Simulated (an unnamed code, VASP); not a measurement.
**Cross-check of BP (honeycomb BP, 1 layer) between VASP and the unnamed code**

Wanted: the spread between two codes on one cell, functional and k mesh. The structure shown is the end of the unnamed-code relaxation below.

Method: plane waves, with VASP 6.6.1 beside it; PBE, in the unnamed code.

## (1) Starting point

The cell holds 2 atoms: 1 P and 1 B. Cell: a = 3.214 Å, b = 3.214 Å, c = 22.000 Å, α = 90.0°, β = 90.0°, γ = 120.0°. Vacuum lies along c.

## (2) the unnamed code: relaxation, PBE

The unnamed code runs on its default PAW (the set named soft_2) files.

This run makes the geometry at which the two programs are then compared.

The input, input.yaml:

```yaml
crystal:
  lattice:
    - [3.21, 0.0, 0.0]
    - [-1.605, 2.7799415461, 0.0]
    - [0.0, 0.0, 22.0]
  atoms:
    - { symbol: P, position: [0.6666666667, 0.3333333333, 0.5] }
    - { symbol: B, position: [0.3333333333, 0.6666666667, 0.5] }
kpoints:
  mp_grid: { grid: [12, 12, 1] }
hamiltonian:
  xc: pbe
scf:
  occupations: { method: fermi_dirac, width: 0.05 }
  convergence: { dr2_threshold: 1.0e-08 }
efield:
  axis: 3
  dipole_correction: true
  ramp_position: 0.97
  ramp_width: 0.04
relax:
  f_tol: 0.01
  cell: { fix: [c, alpha, beta] }
output:
  write_potential: true
  write_density: true
  volumetric_format: npy
```

The run is started by

```bash
$ dft run input.yaml --threads 2 --pin off --max-ram 4096MiB --backend cpu --events-out ev --progress --plain --runs-dir out
```

Numbers of over 12 decimals in the logs are rounded to 6 here.

Output:

```text
Warning: relax.cell: scf.convergence.dr2_threshold = 1e-8 eV is looser than the 2e-10 eV advised for a relaxation that steers and ends on the stress (1e-10 eV for each atom of the cell: 2). What an SCF threshold leaves in a stress goes as its square root, and in the free energy as the threshold itself, and one threshold admits the most on a small cell: [figures from the program's tests cut] Set scf.convergence.dr2_threshold to 2e-10 eV or tighter. The threshold is an SCF's pass mark: one that does not reach it within its budget of iterations ends unconverged, or closes short of it on a stop that the run arms, and scf.convergence.dr2_threshold's page says what that costs each kind of run
Engine: dft, aarch64-unknown-linux-gnu
Pseudopotentials: kind: paw
Pseudopotential: P, paw, valence charge 5, recommended cutoff 420 eV (normal), P.paw
Pseudopotential: B, paw, valence charge 3, recommended cutoff 420 eV (normal), B.paw
Functional definition: PBE
  parameter kappa = 0.804
  parameter beta = 0.066725
  exchange = pbe_x(kappa = kappa, mu = beta*pi^2/3)
  correlation = pbe_c(beta = beta)
Crystal: 2 atoms, lattice volume = 196.319 Å³
Basis set: ecut = 420 eV, 3925 PW (Γ), exchange–correlation on 48×48×300 points (8 copies of the dense FFT grid, shifted against one another)
Bands: 8, of which v1, the nominal top of the filled ones, is band 4 counted from 1 (3 counted from 0)
Symmetry: 6 space group operations
k-points: 19 of 144 (time reversal used)
Non-local potential: P, projectors of the file, l = 0: 2, l = 1: 2, l = 2: 2
Non-local potential: B, projectors of the file, l = 0: 2, l = 1: 2, l = 2: 1
PAW form: soft (Blöchl's): semilocal exchange-correlation on the pseudo side does not see the compensation charge
PAW one-centre angular grid: P, 110 points (default); XC on 64 Gauss nodes
PAW one-centre angular grid: B, 110 points (default); XC on 64 Gauss nodes
Initial density: superposition of atomic densities (neutral atoms: chi_scale 0, normalization atom), corrected by the library's trained network
Initial wavefunctions: pseudopotential atomic-orbital guess
Functional: x = pbe(κ = 0.804, μ = 0.219515), c = pbe(β = 0.066725)
SCF iter   1: F=—  HF=-911.682402 eV  |F-HF|=—  |Δ(HF+E_count)|=         —  Δρ=8.93e-4  dr2=1.74e-3  ethr=1.77e-3  p=-0.000 e·Å  D=-1.84e-6 V/Å  ΔV_dip=0.00 eV  dr2_dipole=3.75e-9  V_vac-E_F(+/−)=4.62/4.62 eV  ⟨swp⟩=8.1  Hψ=1669  notcnv=0
efield: sawtooth ramp at fractional position 0.9700 (set: `efield.ramp_position`, or a place that a band, a saddle search or an elastic batch's reference lends), width 0.0400; the density the first Hamiltonian is built on has a dipole p = -0.000 e·Å; the dipole correction subtracts the counter field D = -1.84e-6 V/Å, which shifts the + side's vacuum level by +0.00 eV against the − side's; the planar-averaged density in the ramp window peaks in size at 1.5e-6 e/Å³
preconditioner: auto → none  [insulator: Δε(μ)=0.861 eV  Ē_g=11.221 eV  σ=0.050 eV  W_gap=1.00  n_scr=10 (ndim 8)  ℏωp=7.5 eV  f_vac=0.770  D(μ)=0.00/eV (n_scr^D=0)  ε∞_Penn≈1.4]
SCF iter   2: F=—  HF=-911.683235 eV  |F-HF|=—  |Δ(HF+E_count)|=   8.32e-4  Δρ=3.24e-4  dr2=1.81e-4  ethr=2.18e-5  p=0.000 e·Å  D=3.97e-5 V/Å  ΔV_dip=-0.00 eV  dr2_dipole=1.85e-8  V_vac-E_F(+/−)=4.64/4.64 eV  ⟨swp⟩=2.3  Hψ=435  notcnv=0
SCF iter   3: F=—  HF=-911.683576 eV  |F-HF|=—  |Δ(HF+E_count)|=   3.41e-4  Δρ=1.36e-4  dr2=2.80e-5  ethr=2.27e-6  p=-0.000 e·Å  D=-8.15e-5 V/Å  ΔV_dip=0.00 eV  dr2_dipole=5.54e-8  V_vac-E_F(+/−)=4.66/4.66 eV  ⟨swp⟩=2.5  Hψ=278  notcnv=0
SCF iter   4: F=—  HF=-911.683653 eV  |F-HF|=—  |Δ(HF+E_count)|=   7.76e-5  Δρ=2.14e-5  dr2=2.95e-6  ethr=3.50e-7  p=0.000 e·Å  D=1.91e-4 V/Å  ΔV_dip=-0.00 eV  dr2_dipole=3.17e-7  V_vac-E_F(+/−)=4.67/4.67 eV  ⟨swp⟩=2.4  Hψ=281  notcnv=0
SCF iter   5: F=—  HF=-911.683643 eV  |F-HF|=—  |Δ(HF+E_count)|=   1.06e-5  Δρ=1.15e-5  dr2=1.19e-6  ethr=3.69e-8  p=-0.000 e·Å  D=-1.31e-4 V/Å  ΔV_dip=0.00 eV  dr2_dipole=1.51e-7  V_vac-E_F(+/−)=4.67/4.67 eV  ⟨swp⟩=2.5  Hψ=214  notcnv=0
SCF iter   6: F=—  HF=-911.683643 eV  |F-HF|=—  |Δ(HF+E_count)|=   1.41e-7  Δρ=3.99e-6  dr2=1.00e-7  ethr=1.49e-8  p=-0.000 e·Å  D=-3.61e-5 V/Å  ΔV_dip=0.00 eV  dr2_dipole=1.18e-8  V_vac-E_F(+/−)=4.67/4.67 eV  ⟨swp⟩=1.9  Hψ=182  notcnv=0
SCF iter   7: F=-911.683643 eV  HF=-911.683643 eV  |F-HF|=1.37e-8  |Δ(HF+E_count)|=   1.89e-8  Δρ=9.21e-7  dr2=3.14e-9  ethr=1.25e-10  p=-0.000 e·Å  D=-6.09e-6 V/Å  ΔV_dip=0.00 eV  dr2_dipole=2.76e-10  V_vac-E_F(+/−)=4.67/4.67 eV  ⟨swp⟩=9.1  Hψ=1025  notcnv=0
SCF 1 converged in 7 iterations: F = -911.683643 eV  dr2 = 3.14e-9
[...]
SCF iter   6: F=-911.683736 eV  HF=-911.683736 eV  |F-HF|=8.13e-11  |Δ(HF+E_count)|=   5.43e-9  Δρ=1.68e-7  dr2=1.44e-10  ethr=1.25e-10  p=-0.000 e·Å  D=-1.04e-6 V/Å  ΔV_dip=0.00 eV  dr2_dipole=1.19e-11  V_vac-E_F(+/−)=4.67/4.67 eV  ⟨swp⟩=7.2  Hψ=869  notcnv=0
SCF 2 converged in 6 iterations: F = -911.683736 eV  dr2 = 1.44e-10
relax step   2: F+E_penalty+E_count = -911.68373630 eV  Δ(F+E_penalty+E_count) = -9.356e-5 eV  max|allowed force component| = 4.638e-6 eV/Å  Δτ_max = 0.0000 Å  P = +0.037 GPa  Ω = 196.551 Å³  energy of the carried Pulay correction = -2.282e-5 eV  fix = [c, alpha, beta]  reactions: c +0.000 GPa  (6 SCF iters, accepted)
[...]
relax step   3: F+E_penalty+E_count = -911.68375566 eV  Δ(F+E_penalty+E_count) = -1.936e-5 eV  max|allowed force component| = 1.161e-5 eV/Å  Δτ_max = 0.0000 Å  P = +0.000 GPa  Ω = 196.807 Å³  energy of the carried Pulay correction = -4.809e-5 eV  fix = [c, alpha, beta]  reactions: c -0.000 GPa  (5 SCF iters, accepted)
[...]
relax step   4: F+E_penalty+E_count = -911.68380841 eV  Δ(F+E_penalty+E_count) = -5.275e-5 eV  max|allowed force component| = 8.245e-6 eV/Å  Δτ_max = 0.0000 Å  P = +0.001 GPa  Ω = 196.807 Å³  fix = [c, alpha, beta]  reactions: c +0.000 GPa  stress off target by 7.94e-4 GPa on what of the cell is left free  SCF on the basis re-selected at this cell (its energy is not comparable with the rows above)  (5 SCF iters)
basis re-selected at this cell: Δ(F+E_penalty+E_count) = -5.275e-5 eV, ΔP = +0.000 GPa vs the last step (what re-selecting the basis moved, of the pressure what is left beyond the Pulay correction that the steps carried, after the strain that the cell walked since its last selection, with what the two solves' SCF thresholds leave and, on support functions, any second-order correction that the steps lacked; it is no m [...]
SCF converged after 5 iterations
an eigenvalue changed by more than its tolerance at an iteration that met the thresholds in force, so the SCF went on 2 times, its first undamped step at iteration 4: the last check found none over its tolerance
Free energy (F): -911.683808 eV
Harris-Foulkes:  -911.683808 eV  (|F-HF|=8.93e-10)
Internal energy: -911.683805 eV  (E = F + TS)
E sigma→0 (E₀):  -911.683807 eV
Entropy (-TS):   -0.000004 eV (-0.002 meV/atom)
Fermi energy:    -2.997055 eV
Dipole field:    D = 0.000011 V/Å  (p = 0.000012 e·Å, saw-weighted, corrected)
Work function:   Φ+ = 4.6751 eV   Φ− = 4.6753 eV
Levels:          The Fermi level and band energies are counted from a zero that moves with the ramp; work functions are not
--- Per-component energies (eV) ---
  E_band       = -75.677862
  E_kinetic    = 118.413075
  E_local      = -2062.338866  (includes V_loc(G=0)·N_el)
  E_nonlocal   = 45.928941
  E_hartree    = 965.262794
  E_xc         = -92.986487
  E_vxc        = -97.888730  (∫ρ·V_xc dr)
  E_paw        = -648.085878  (= ΣΔE_a)
  E_vpaw       = -10.317855  (= ΣTr[D̂ρ^β])
  E_aug_tail   = 0.000000  (compensation charges beyond the density's cutoff)
  E_efield     = 0.000000  (sawtooth field / dipole correction)
  E_vefield    = -0.000019  (∫n·V_field dr)
  E_ewald      = 762.122616
  E_smearing   = -0.000004  (= −TS)
  E_closure    = -0.000000  (closes the sum)
  Σ components = -911.683808   (vs F -911.683808, Δ=0.00e0)
--- Forces (eV/Å), atoms counted from 1 ---
  atom   1  P     -0.00000000    -0.00000000    -0.00000711
  atom   2  B      0.00000000    -0.00000000    -0.00002360
  max |Σ_I F_I| component: 3.07e-5 eV/Å
--- Stress (GPa, compression-positive) ---
        0.000794      -0.000000       0.000000
       -0.000000       0.000794      -0.000000
        0.000000      -0.000000       0.000079
  P = ⅓ Tr σ = 0.0006 GPa (0.006 kbar)
--- Band table (eV; the first three rows and the last of 19) ---
  k-point 0: bands = ["-17.1228", "-7.5804", "-5.1073", "-5.1073", "0.3166", "1.2020", "1.2020", "1.4413"]
  k-point 1: bands = ["-17.0175", "-7.4660", "-5.6434", "-5.3109", "0.4333", "1.0155", "1.5732", "1.6297"]
  k-point 2: bands = ["-16.7044", "-7.1255", "-6.9049", "-5.7817", "0.4996", "0.9170", "1.9663", "2.3218"]
  k-point 18: bands = ["-13.7019", "-11.3551", "-9.7039", "-3.4456", "-2.5485", "2.9365", "3.8249", "4.9978"]
--- Relaxed structure (3 steps of the walk, 3 accepted, 1 SCFs on fresh bases) ---
  F+E_penalty+E_count = -911.68380841 eV   max|allowed force component| = 8.245e-6 eV/Å   (the final SCF, on the basis selected at the relaxed cell)
  cell:  # Å, volume = 196.8072 Å³
    - [3.213985, 0.0, 0]
    - [-1.606992, 2.783392, 0]
    - [0, 0, 22.0]
  atoms:
    - { symbol: P, position: [0.666667, 0.333333, 0.500000] }
    - { symbol: B, position: [0.333333, 0.666667, 0.500000] }
```

Wall time 6.7 s (2 threads of Arm Neoverse V2, shared host); peak memory 0.41 GiB.

Reading the cycles: dr2 is the Hartree energy of the density residual (eV), the measure of convergence; HF is the Harris–Foulkes estimate of the energy, which meets the free energy F at convergence.

## (3) VASP: single point, PBE

The same cell, functional, mesh and smearing now go to VASP, with its own data sets.

Lines of VASP's logs that name or quote its potential files are left out.

The input, INCAR:

```
SYSTEM = BP
PREC = Accurate
ENCUT = 500
EDIFF = 1E-06
NELM = 120
ISMEAR = -1
SIGMA = 0.05
LREAL = .FALSE.
ALGO = Normal
GGA = PE
NBANDS = 10
LORBIT = 11
LWAVE = .FALSE.
LCHARG = .FALSE.
ISIF = 2
LDIPOL = .TRUE.
IDIPOL = 3
DIPOL = 0.5 0.5 0.5
LVHAR = .TRUE.
LASPH = .TRUE.
GGA_COMPAT = .FALSE.
EFERMI = MIDGAP
NELMDL = -8
```

The input, POSCAR:

```
BP
1.0
    3.2139846263      0.0000000000      0.0000000000
   -1.6069923131      2.7833923337      0.0000000000
    0.0000000000      0.0000000000     22.0000000000
P B
1 1
Direct
    0.6666666667      0.3333333333      0.4999999884
    0.3333333334      0.6666666666      0.4999999884
```

The input, KPOINTS:

```
Automatic mesh
0
Gamma
12 12 1
0 0 0
```

Potentials, in the order of the species: P and B (PBE family, release 64).

The run is started by

```bash
$ mpirun -np 1 vasp_std
```

Output:

```text
[banner, memory and clock lines left out]
running    1 mpi-ranks, on    1 nodes
 distrk:  each k-point on    1 cores,    1 groups
 distr:  one band on    1 cores,    1 groups

 POSCAR found type information on POSCAR P B
 POSCAR found :  2 types and       2 ions
 LDA part: xc-table for (Slater+PW92), standard interpolation
 POSCAR, INCAR and KPOINTS ok, starting setup
 FFT: planning ... GRIDC
 FFT: planning ... GRID_SOFT
 FFT: planning ... GRID
 WAVECAR not read
 entering main loop
       N       E                     dE             d eps       ncg     rms          rms(c)
DAV:   1     0.512837077965E+02    0.51284E+02   -0.24163E+03   380   0.500E+02
DAV:   2    -0.867221947644E+01   -0.59956E+02   -0.55507E+02   584   0.922E+01
DAV:   3    -0.129768588577E+02   -0.43046E+01   -0.42994E+01   574   0.364E+01
DAV:   4    -0.130209012148E+02   -0.44042E-01   -0.44032E-01   652   0.394E+00
DAV:   5    -0.130209464554E+02   -0.45241E-04   -0.45240E-04   596   0.151E-01
DAV:   6    -0.130209467846E+02   -0.32915E-06   -0.32830E-06   636   0.107E-02
DAV:   7    -0.130209467875E+02   -0.29029E-08   -0.36789E-08   612   0.856E-04
DAV:   8    -0.130209467878E+02   -0.31213E-09   -0.70658E-10   652   0.848E-05    0.713E+00
DAV:   9    -0.123364885325E+02    0.68446E+00   -0.21213E+00   466   0.587E+00    0.380E+00
DAV:  10    -0.121892742994E+02    0.14721E+00   -0.30470E-01   556   0.282E+00    0.127E+00
DAV:  11    -0.121727789312E+02    0.16495E-01   -0.54536E-02   552   0.115E+00    0.270E-01
DAV:  12    -0.121707092955E+02    0.20696E-02   -0.15239E-03   542   0.235E-01    0.101E-01
DAV:  13    -0.121700756575E+02    0.63364E-03   -0.35717E-04   486   0.113E-01    0.483E-02
DAV:  14    -0.121699290080E+02    0.14665E-03   -0.10867E-03   484   0.121E-01    0.662E-02
DAV:  15    -0.121698950003E+02    0.34008E-04   -0.20965E-04   468   0.629E-02    0.268E-02
DAV:  16    -0.121706390146E+02   -0.74401E-03   -0.13751E-04   450   0.471E-02    0.182E-02
DAV:  17    -0.121707553040E+02   -0.11629E-03   -0.45819E-06   550   0.974E-03    0.107E-02
DAV:  18    -0.121712581736E+02   -0.50287E-03   -0.68270E-05   486   0.253E-02    0.489E-03
DAV:  19    -0.121712817810E+02   -0.23607E-04   -0.13315E-06   570   0.500E-03    0.345E-03
DAV:  20    -0.121713319929E+02   -0.50212E-04   -0.49426E-06   466   0.694E-03    0.101E-03
DAV:  21    -0.121713366294E+02   -0.46365E-05   -0.15544E-07   530   0.180E-03    0.926E-04
DAV:  22    -0.121713410426E+02   -0.44132E-05   -0.17641E-07   450   0.138E-03    0.160E-04
DAV:  23    -0.121713415766E+02   -0.53399E-06   -0.94267E-09   494   0.354E-04
   1 F= -.12171342E+02 E0= -.12171340E+02  d E =-.318760E-05
```

From OUTCAR (step 3):

```text
ion  position               nearest neighbor table
   1  0.667  0.333  0.500-   2 1.86   2 1.86   2 1.86
   2  0.333  0.667  0.500-   1 1.86   1 1.86   1 1.86

  LATTYP: Found a hexagonal cell.
 ALAT       =     3.2139846263
 C/A-ratio  =     6.8450856361

 Subroutine GETGRP returns: Found 12 space group operations
 (whereof 12 operations were pure point group operations)

The static configuration has the point symmetry D_3h.

 Found     19 irreducible k-points:

   k-points           NKPTS =     19   k-points in BZ     NKDIM =     19   number of bands    NBANDS=     10

   dimension x,y,z NGX =    24 NGY =   24 NGZ =  160
   dimension x,y,z NGXF=    48 NGYF=   48 NGZF=  320

   ENCUT  =  500.0 eV  36.75 Ry    6.06 a.u.   5.86  5.86 40.11*2*pi/ulx,y,z

   NELECT =       8.0000    total number of electrons

 k-points in reciprocal lattice and weights: Automatic mesh
   0.00000000  0.00000000  0.00000000       0.007
   0.08333333  0.00000000  0.00000000       0.042
   0.16666667  0.00000000  0.00000000       0.042
   0.25000000  0.00000000  0.00000000       0.042
   0.33333333  0.00000000  0.00000000       0.042
   0.41666667  0.00000000  0.00000000       0.042
   0.50000000  0.00000000  0.00000000       0.021
   0.08333333  0.08333333  0.00000000       0.042
   0.16666667  0.08333333  0.00000000       0.083
[...]
0.33333333  0.25000000  0.00000000       0.083
   0.33333333  0.33333333  0.00000000       0.014

 dipolmoment           0.000000      0.000000      0.000002 electrons x Angstroem

 average (electrostatic) potential at core
       1 -92.0390       2 -36.1398

 E-fermi :  -3.2183

 k-point     1 :       0.0000    0.0000    0.0000
  band No.  band energies     occupation
      1     -17.3370      2.00000
      2      -7.8011      2.00000
      3      -5.3148      2.00000
      4      -5.3148      2.00000
      5       0.1030      0.00000
      6       0.9948      0.00000
      7       0.9948      0.00000
      8       1.2337      0.00000
      9       1.5381      0.00000
    ...

 k-point     2 :       0.0833    0.0000    0.0000
  band No.  band energies     occupation
      1     -17.2316      2.00000
      2      -7.6868      2.00000
      3      -5.8517      2.00000
      4      -5.5186      2.00000
      5       0.2199      0.00000
      6       0.8073      0.00000
      7       1.3656      0.00000
      8       1.4247      0.00000
      9       1.6833      0.00000
    ...

 k-point     3 :       0.1667    0.0000    0.0000
  band No.  band energies     occupation
      1     -16.9182      2.00000
      2      -7.3467      2.00000
      3      -7.1142      2.00000
      4      -5.9896      2.00000
      5       0.2894      0.00000
      6       0.7046      0.00000
      7       1.7587      0.00000
      8       2.0901      0.00000
      9       2.5685      0.00000
    ...

  Total       -0.0505139     -0.0505139     -0.0081280     -0.0000000      0.0000000      0.0000000
  in kB       -0.4112256     -0.4112256     -0.0661690     -0.0000000      0.0000000      0.0000000
  external PRESSURE =      -0.2962068 kB  Pullay stress =       0.0000000 kB

  energy-cutoff  :      500.00
  volume of cell :      196.81
      direct lattice vectors                 reciprocal lattice vectors
     3.213984626  0.000000000  0.000000000     0.311140256  0.179636911  0.000000000
    -1.606992313  2.783392334  0.000000000     0.000000000  0.359273821  0.000000000
     0.000000000  0.000000000 22.000000000     0.000000000  0.000000000  0.045454545

 POSITION                                       TOTAL-FORCE (eV/Angst)
 -----------------------------------------------------------------------------------
      1.60699      0.92780     11.00000         0.000000      0.000000      0.000000
      0.00000      1.85559     11.00000        -0.000000      0.000000      0.000000
 -----------------------------------------------------------------------------------
    total drift:                               -0.000000      0.000000      0.000239

  FREE ENERGIE OF THE ION-ELECTRON SYSTEM (eV)
  ---------------------------------------------------
  free  energy   TOTEN  =       -12.1713415766 eV

  energy  without entropy=      -12.1713383890  energy(sigma->0) =      -12.17133998

 vacuum level on the upper side and lower side of the slab         1.460         1.460

 total charge
# of ion       s       p       d       tot
------------------------------------------
    1        0.991   1.622   0.000   2.613
    2        0.698   1.245   0.000   1.943
--------------------------------------------------
tot          1.688   2.867   0.000   4.556

[... 3 further parts left out ...]
```

## (4) Differences

Known differences besides the potentials themselves: the cutoff is 420 eV in the unnamed code and 500 eV in VASP; the unnamed code's pressure holds a Pulay correction, VASP's none. Total energies have different zeros and are not compared.

Both answers:

```csv
quantity,unnamed code,VASP,difference
pressure (GPa),0.00,-0.03,+0.03
gap on the k mesh (eV),0.897,0.908,-0.011
```

A gap on the mesh is an upper bound, since the band edges may lie between its points. Where the cell holds vacuum, a pressure given here is an average over it and none of the material.

## (5) Results

| Quantity | Value |
| --- | --- |
| difference in gap on the k mesh (single point, PBE) | -0.011 eV |

**Reading.** The difference in gap on the k mesh is -0.011 eV (single point, PBE), within the 0.08 eV picked in this series as the mark of a large difference. Such differences can come from data sets, numerical settings and the points named under the comparisons, not from the functional's error against experiment.

[Lines on the potential files, build, host, timing and source positions are cut from VASP's logs without a mark.]

[Logs are printed without paths, hosts, clocks, repeated set-up lines and the standing remarks that a program may print on its own settings, such as how far it seeks lower states.]

[Hosts, paths, dates, database ids (printed as entryN), source tags and the programs' standing remarks are cut or masked in the printed files.]

[VASP runs that did not converge can be left out without a line of their own.]
